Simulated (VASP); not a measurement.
Computed with PBEsol GGA, VASP's PBE PAW potentials (set 64) (plane waves; VASP 6.6.1).

VASP input:

### POSCAR
```
Te2W
1.0
  3.4957068593   0.0000000000   0.0000000000
 -1.7478534296   3.0273711551   0.0000000000
  0.0000000000   0.0000000000  14.0498092149
Te W
4 2
Direct
  0.3333330000   0.6666670000   0.8793118548
  0.6666670000   0.3333330000   0.1206881452
  0.6666670000   0.3333330000   0.3793118548
  0.3333330000   0.6666670000   0.6206881452
  0.3333330000   0.6666670000   0.2500000000
  0.6666670000   0.3333330000   0.7500000000
```

File KPOINTS:
```
Automatic mesh
0
Gamma
7 7 2
0 0 0
```

**INCAR**
```
# general
SYSTEM  = Te2W
PREC    = Accurate
ENCUT   = 400   # plane-wave cut-off (eV)
LREAL   = F   # projection in real space or not
LASPH   = T

# electronic loop
EDIFF   = 1E-6
NELM    = 100   # most electronic steps
ALGO    = Normal   # blocked Davidson
LMAXMIX = 6

# smearing
ISMEAR  = 0   # Gaussian
SIGMA   = 0.05   # width (eV)

# functional
GGA     = PS   # PBEsol

# ions
IBRION  = 2   # conjugate gradients
NSW     = 60   # most ionic steps
ISIF    = 3   # ions, shape and volume
EDIFFG  = -0.02   # ionic stop

# output
LWAVE   = F
LCHARG  = F
```

POTCAR, in this order: Te W_sv (PBE.64 set). Program: vasp_std.

The resulting files:

OSZICAR:
```
       N       E                     dE             d eps       ncg     rms          rms(c)
DAV:   1     0.417947924223E+03    0.41795E+03   -0.23757E+04  1128   0.129E+03
DAV:   2    -0.176110885464E+02   -0.43556E+03   -0.42727E+03  1192   0.355E+02
DAV:   3    -0.429187752168E+02   -0.25308E+02   -0.24662E+02  1228   0.777E+01
DAV:   4    -0.436682978854E+02   -0.74952E+00   -0.74609E+00  1243   0.134E+01
DAV:   5    -0.436902223410E+02   -0.21924E-01   -0.21916E-01  1305   0.241E+00    0.284E+01
DAV:   6    -0.426022889081E+02    0.10879E+01   -0.60215E+00  1190   0.133E+01    0.120E+01
DAV:   7    -0.424288981435E+02    0.17339E+00   -0.41182E+00  1154   0.733E+00    0.502E+00
DAV:   8    -0.422455979993E+02    0.18330E+00   -0.79751E-01  1259   0.424E+00    0.246E+00
DAV:   9    -0.422438646951E+02    0.17333E-02   -0.13332E-01  1286   0.164E+00    0.120E+00
DAV:  10    -0.422413861964E+02    0.24785E-02   -0.37241E-02  1222   0.112E+00    0.366E-01
DAV:  11    -0.422408492709E+02    0.53693E-03   -0.48508E-03  1247   0.356E-01    0.140E-01
DAV:  12    -0.422408135870E+02    0.35684E-04   -0.37033E-04  1339   0.830E-02    0.658E-02
DAV:  13    -0.422408117612E+02    0.18257E-05   -0.40998E-05  1213   0.353E-02    0.257E-02
DAV:  14    -0.422408128545E+02   -0.10933E-05   -0.53959E-06  1067   0.142E-02    0.254E-02
DAV:  15    -0.422408120027E+02    0.85181E-06   -0.10563E-06   797   0.681E-03
   1 F= -.42240812E+02 E0= -.42240812E+02  d E =-.422408E+02
```

### OUTCAR
```
------------------------ aborting loop because EDIFF is reached ----------------------------------------
  FORCE on cell =-STRESS in cart. coord.  units (eV):
  Direction    XX          YY          ZZ          XY          YZ          ZX
  --------------------------------------------------------------------------------------
  Total        0.0344164      0.0344164     -0.0783858      0.0000000      0.0000000      0.0000000
  in kB        0.3708557      0.3708557     -0.8446499      0.0000000      0.0000000      0.0000000
  external PRESSURE =      -0.0343128 kB  Pullay stress =       0.0000000 kB
  volume of cell :      148.69
      direct lattice vectors                 reciprocal lattice vectors
     3.495706859  0.000000000  0.000000000     0.286065177  0.165159795  0.000000000
    -1.747853430  3.027371155  0.000000000     0.000000000  0.330319590  0.000000000
     0.000000000  0.000000000 14.049809215     0.000000000  0.000000000  0.071175344
  FREE ENERGIE OF THE ION-ELECTRON SYSTEM (eV)
  ---------------------------------------------------
  free  energy   TOTEN  =       -42.2408120027 eV

  energy  without entropy=      -42.2408120027  energy(sigma->0) =      -42.24081200

 reached required accuracy - stopping structural energy minimisation
```
(Selected blocks of OUTCAR.)

### OUTCAR
```
 val. band max:        7.9214104007   @ k =   0.0000   0.0000   0.0000

 cond. band min:       8.9402776611   @ k =   0.2857   0.1429   0.0000


 Fermi energy:         8.2561810902

 k-point     1 :       0.0000    0.0000    0.0000
  band No.  band energies     occupation
      1     -65.9725      2.00000
      2     -65.9725      2.00000
      3     -30.2132      2.00000
      4     -30.2132      2.00000
      5     -30.1376      2.00000
      6     -30.1376      2.00000
      7     -30.1376      2.00000
      8     -30.1376      2.00000
      9      -5.5165      2.00000
     10      -5.2434      2.00000
     11      -4.4405      2.00000
     12      -3.9569      2.00000
     13       1.4351      2.00000
     14       2.7075      2.00000
     15       4.5700      2.00000
     16       6.0740      2.00000
     17       6.0740      2.00000
     18       6.0897      2.00000
     19       6.0897      2.00000
     20       6.8163      2.00000
     21       7.0075      2.00000
     22       7.0075      2.00000
     23       7.0471      2.00000
     24       7.0471      2.00000
     25       7.3612      2.00000
     26       7.9214      2.00000
     27      11.0414      0.00000
     28      11.0415      0.00000
     29      11.1564      0.00000
     30      11.1569      0.00000
     31      11.2536      0.00000

 k-point     2 :       0.1429   -0.0000    0.0000
  band No.  band energies     occupation
      1     -65.9717      2.00000
      2     -65.9717      2.00000
      3     -30.2086      2.00000
      4     -30.2086      2.00000
      5     -30.1602      2.00000
      6     -30.1601      2.00000
      7     -30.1430      2.00000
      8     -30.1430      2.00000
      9      -5.2062      2.00000
     10      -4.9340      2.00000
     11      -4.2237      2.00000
     12      -3.7665      2.00000
     13       1.7916      2.00000
     14       3.0528      2.00000
     15       4.4566      2.00000
     16       5.3006      2.00000
     17       5.3568      2.00000
...
```

Without a dispersion term in the relaxation, distances and binding between the weakly bound layers, chains or molecules are unreliable, and so is what depends on them. Unless said otherwise, spin-orbit coupling is left out, though it shifts the bands of the heavy elements here.

The structure comes from a computed database's Te2W entry (P6_3/mmc); how it stands against other phases isn't given here. It was relaxed first, which changed the volume by -9 %. The start is the result of an earlier pass.
